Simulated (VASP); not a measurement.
Level of theory: PBE GGA, VASP's PBE PAW potentials (set 64) (plane waves; VASP).

The input files of a VASP run:

KPOINTS:
```
kpoints
0
G
 5 5 1
```

POSCAR:
```
Zr16HO
1
    6.4596472807     0.0000000000     0.0000000000
    3.2298236403     5.5942185361     0.0000000000
    0.0000000000     0.0000000000    21.8588014094
Zr O H
16 1 1
Direct
  0.8331633003   0.3333516814   0.3258362789
  0.3334840183   0.3333516814   0.3258362789
  0.8331271732   0.8337446537   0.3258281868
  0.3328692907   0.8342604187   0.3255248676
  0.0013201874   0.9990021823   0.4372308413
  0.4996776303   0.9990021823   0.4372308413
  0.0009331461   0.4981337079   0.4370101277
  0.5002516616   0.4994966768   0.4373540943
  0.8342161650   0.3326368243   0.5632658360
  0.3331460108   0.3326368243   0.5632658360
  0.8314621266   0.8370747469   0.5620696056
  0.3317821901   0.8364346198   0.5645948420
  0.9987335393   0.9952354264   0.6827381227
  0.5060310342   0.9952354264   0.6827381227
  0.9924747081   0.5150505837   0.6736700863
  0.5048118393   0.4903763213   0.6743274914
  0.2490838884   0.0018322232   0.7523939630
  0.2500960904   0.9998078192   0.7961735776
```

INCAR:
```
! general
SYSTEM =Zr16HO
PREC   =Normal
ENCUT  =400
LREAL  =.False.
LASPH  =.True.   ! aspherical one-centre terms

! electronic loop
EDIFF  =1E-6
NELM   =100
NELMIN =4
ALGO   =Normal
LMAXMIX=4

! smearing
ISMEAR =1   ! Methfessel-Paxton
SIGMA  =0.1

! functional
GGA    =PE   ! PBE

! output
LWAVE  =.False.
LCHARG =.False.
LORBIT =11
LVHAR  =.True.

! other
LDIPOL =.True.
IDIPOL =3
DIPOL  =0.5 0.5 0.5
```

POTCAR, in this order: Zr_sv O H (PBE.64 set). Program: vasp_std. Read from the step before: WAVECAR.

Output

OSZICAR:
```
       N       E                     dE             d eps       ncg     rms          rms(c)
DAV:   1    -0.141800775020E+03   -0.14180E+03   -0.15227E-04  2804   0.425E-02    0.225E-02
DAV:   2    -0.141800899798E+03   -0.12478E-03   -0.98782E-04  2724   0.102E-01    0.526E-02
DAV:   3    -0.141801113903E+03   -0.21410E-03   -0.28208E-03  3052   0.113E-01    0.932E-02
DAV:   4    -0.141800748723E+03    0.36518E-03   -0.12178E-03  2660   0.687E-02    0.159E-02
DAV:   5    -0.141800741175E+03    0.75474E-05   -0.59745E-05  2236   0.210E-02    0.497E-03
DAV:   6    -0.141800741158E+03    0.16978E-07   -0.59168E-06  2228   0.579E-03
   1 F= -.14180074E+03 E0= -.14179292E+03  d E =-.234596E-01
```

File OUTCAR:
```
------------------------ aborting loop because EDIFF is reached ----------------------------------------
  FORCE on cell =-STRESS in cart. coord.  units (eV):
  Direction    XX          YY          ZZ          XY          YZ          ZX
  --------------------------------------------------------------------------------------
  Total       -5.7262239     -5.9161777     -7.7957106      0.0000000      0.0732660     -0.0000000
  in kB      -11.6146019    -11.9998887    -15.8121786      0.0000000      0.1486066     -0.0000000
  external PRESSURE =     -13.1422231 kB  Pullay stress =       0.0000000 kB
  volume of cell :      789.90
      direct lattice vectors                 reciprocal lattice vectors
     6.459647281  0.000000000  0.000000000     0.154807214 -0.089377989  0.000000000
     3.229823640  5.594218536  0.000000000     0.000000000  0.178755977  0.000000000
     0.000000000  0.000000000 21.858801409     0.000000000  0.000000000  0.045748163
 POSITION                                       TOTAL-FORCE (eV/Angst)
 -----------------------------------------------------------------------------------
      6.45861      1.86484      7.12239        -0.007103     -0.004038      0.106566
      3.23086      1.86484      7.12239         0.007103     -0.004038      0.106566
      8.07456      4.66415      7.12221         0.000000     -0.000666      0.084603
      4.84473      4.66704      7.11558        -0.000000      0.012325      0.088806
      3.23513      5.58864      9.55734         0.000190     -0.027202      0.158011
      6.45434      5.58864      9.55734        -0.000190     -0.027202      0.158011
      1.61491      2.78667      9.55252         0.000000     -0.011392      0.029594
      4.84474      2.79429      9.56004        -0.000000      0.000295      0.104557
      6.46310      1.86084     12.31232         0.053949     -0.093748     -0.010479
      3.22636      1.86084     12.31232        -0.053949     -0.093748     -0.010479
      8.07456      4.68278     12.28617        -0.000000      0.191663     -0.033892
      4.84473      4.67920     12.34137        -0.000000      0.104377      0.228698
      9.66590      5.56756     14.92384        -0.060417     -0.000944     -0.014937
      6.48322      5.56756     14.92384         0.060417     -0.000944     -0.014937
      8.07456      2.88131     14.72562        -0.000000      0.102356     -0.071851
      4.84474      2.74327     14.73999         0.000000     -0.169090     -0.003802
      1.61491      0.01025     16.44643        -0.000000      0.043755     -1.650129
      4.84474      5.59314     17.40340         0.000000     -0.021758      0.745093
 -----------------------------------------------------------------------------------
    total drift:                                0.046456     -0.002085      0.005236
  FREE ENERGIE OF THE ION-ELECTRON SYSTEM (eV)
  ---------------------------------------------------
  free  energy   TOTEN  =      -141.8007411582 eV

  energy  without entropy=     -141.7772816027  energy(sigma->0) =     -141.79292131

 total charge

# of ion       s       p       d       tot
------------------------------------------
    1        2.246   5.934   1.632   9.812
    2        2.246   5.934   1.632   9.812
    3        2.246   5.933   1.632   9.811
    4        2.245   5.934   1.630   9.810
    5        2.233   5.962   1.622   9.817
    6        2.233   5.962   1.622   9.817
    7        2.233   5.960   1.628   9.821
    8        2.231   5.962   1.620   9.813
    9        2.230   5.962   1.612   9.804
   10        2.230   5.962   1.612   9.804
   11        2.231   5.962   1.603   9.796
   12        2.226   5.960   1.600   9.786
   13        2.223   5.956   1.571   9.749
   14        2.223   5.956   1.571   9.749
   15        2.240   5.937   1.645   9.821
   16        2.238   5.933   1.653   9.824
   17        1.579   3.575   0.000   5.154
   18        0.629   0.128   0.000   0.757
--------------------------------------------------
tot         37.962  98.909  25.885 162.756
```
(Selected blocks of OUTCAR.)

The run did not end as a converged relaxation.  At this cut-off the stress carries a Pulay error, which pulls relaxed volumes low.

The cell is a thin slab with vacuum, built from Zr (hcp): (001) face, OH adsorbed.
